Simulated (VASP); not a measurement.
All values below come from PBE GGA, VASP's PBE PAW potentials (set 64) (plane waves; VASP 6.6.1).

VASP input:

POSCAR:
```
WC
1
    1.4624212897    -2.5836478130     0.0000000000
    1.4624212897     2.5836478130     0.0000000000
    0.0000000000     0.0000000000     2.9053426440
W C
1 1
Direct
  0.0000000000   0.0000000000   0.0000000000
  0.3333330000   0.6666670000   0.5000000000
```

INCAR:
```
! general
SYSTEM  = WC
PREC    = Accurate
ENCUT   = 600
LREAL   = .FALSE.
LASPH   = .TRUE.

! electronic loop
EDIFF   = 1E-7
NELM    = 100
ALGO    = Normal
LMAXMIX = 6

! smearing
ISMEAR  = 1
SIGMA   = 0.1

! functional
GGA     = PE

! ions
ISIF    = 2

! output
LWAVE   = .FALSE.
LCHARG  = .FALSE.
```

### KPOINTS
```
kpoints
0
gamma
14 14 12
```

POTCAR, in this order: W_sv C (PBE.64 set). Program: vasp_std.

Output

OUTCAR:
```
 ion  position               nearest neighbor table
   1  0.000  0.000  0.000-   2 2.23   2 2.23   2 2.23   2 2.23   2 2.25   2 2.25
   2  0.333  0.667  0.500-   1 2.23   1 2.23   1 2.23   1 2.23   1 2.25   1 2.25
  LATTYP: Found a base centered orthorhombic cell.
 ALAT       =     2.9248425794
 B/A-ratio  =     1.7666918768
 C/A-ratio  =     0.9933329966
 Subroutine PRICEL returns:
 Original cell was already a primitive cell.
 Subroutine GETGRP returns: Found  4 space group operations
The static configuration has the point symmetry C_2v.
The dynamic configuration has the point symmetry C_2v.
 Subroutine INISYM returns: Found  4 space group operations
 Subroutine IBZKPT returns following result:
 Found    399 irreducible k-points:

 Following reciprocal coordinates:
            Coordinates               Weight
  0.000000  0.000000  0.000000      1.000000
  0.071429 -0.000000  0.000000      4.000000
  0.142857 -0.000000  0.000000      4.000000
  0.214286 -0.000000  0.000000      4.000000
  0.285714 -0.000000  0.000000      4.000000
  0.357143  0.000000  0.000000      4.000000
  0.428571 -0.000000  0.000000      4.000000
  0.500000 -0.000000  0.000000      2.000000
  0.071429  0.071429  0.000000      2.000000
  0.142857  0.071429  0.000000      4.000000
  0.214286  0.071429  0.000000      4.000000
  0.285714  0.071429  0.000000      4.000000
  0.357143  0.071429  0.000000      4.000000
  0.428571  0.071429  0.000000      4.000000
  0.500000  0.071429  0.000000      4.000000
 -0.428571  0.071429  0.000000      4.000000
 -0.357143  0.071429  0.000000      4.000000
 -0.285714  0.071429  0.000000      4.000000
 -0.214286  0.071429  0.000000      4.000000
 -0.142857  0.071429  0.000000      4.000000
 -0.071429  0.071429  0.000000      2.000000
  0.142857  0.142857  0.000000      2.000000
...
```

File OSZICAR:
```
       N       E                     dE             d eps       ncg     rms          rms(c)
DAV:   1     0.120175031446E+03    0.12018E+03   -0.10635E+04 10374   0.169E+03
DAV:   2    -0.210419206810E+02   -0.14122E+03   -0.13758E+03 11874   0.404E+02
DAV:   3    -0.254530511808E+02   -0.44111E+01   -0.43701E+01 12776   0.646E+01
DAV:   4    -0.255011513587E+02   -0.48100E-01   -0.48065E-01 11413   0.714E+00
DAV:   5    -0.255015954404E+02   -0.44408E-03   -0.44387E-03 12369   0.704E-01    0.290E+01
DAV:   6    -0.225272258523E+02    0.29744E+01   -0.10206E+01 11844   0.320E+01    0.713E+00
DAV:   7    -0.224319079578E+02    0.95318E-01   -0.53919E-01 11139   0.631E+00    0.543E+00
DAV:   8    -0.224032446109E+02    0.28663E-01   -0.91965E-02 11419   0.301E+00    0.753E-01
DAV:   9    -0.224023575489E+02    0.88706E-03   -0.35675E-03 11319   0.550E-01    0.157E-01
DAV:  10    -0.224022838355E+02    0.73713E-04   -0.31947E-04 12114   0.241E-01    0.631E-02
DAV:  11    -0.224022836248E+02    0.21071E-06   -0.16047E-05 11234   0.417E-02    0.975E-03
DAV:  12    -0.224022825206E+02    0.11042E-05   -0.45960E-06 11454   0.223E-02    0.192E-03
DAV:  13    -0.224022825531E+02   -0.32576E-07   -0.77002E-08  6857   0.301E-03
   1 F= -.22402283E+02 E0= -.22402292E+02  d E =0.291633E-04
```

**OUTCAR**
```
------------------------ aborting loop because EDIFF is reached ----------------------------------------
  FORCE on cell =-STRESS in cart. coord.  units (eV):
  Direction    XX          YY          ZZ          XY          YZ          ZX
  --------------------------------------------------------------------------------------
  Total       -0.9686558     -2.2022732     -2.7013692      0.0000000      0.0000000      0.0000000
  in kB      -70.6881976   -160.7121113   -197.1339214      0.0000000      0.0000000      0.0000000
  external PRESSURE =    -142.8447434 kB  Pullay stress =       0.0000000 kB
  volume of cell :       21.95
      direct lattice vectors                 reciprocal lattice vectors
     1.462421290 -2.583647813  0.000000000     0.341898743 -0.193524829  0.000000000
     1.462421290  2.583647813  0.000000000     0.341898743  0.193524829  0.000000000
     0.000000000  0.000000000  2.905342644     0.000000000  0.000000000  0.344193482
 POSITION                                       TOTAL-FORCE (eV/Angst)
 -----------------------------------------------------------------------------------
      0.00000      0.00000      0.00000         0.000000     -0.054382      0.000000
      1.46242      0.86122      1.45267         0.000000      0.054382      0.000000
 -----------------------------------------------------------------------------------
    total drift:                                0.000000     -0.000010      0.000000
  FREE ENERGIE OF THE ION-ELECTRON SYSTEM (eV)
  ---------------------------------------------------
  free  energy   TOTEN  =       -22.4022825531 eV

  energy  without entropy=      -22.4023117164  energy(sigma->0) =      -22.40229227
```
(Selected blocks of OUTCAR.)

The compound is WC in the wc structure. This cell was strained or had an atom moved on purpose.
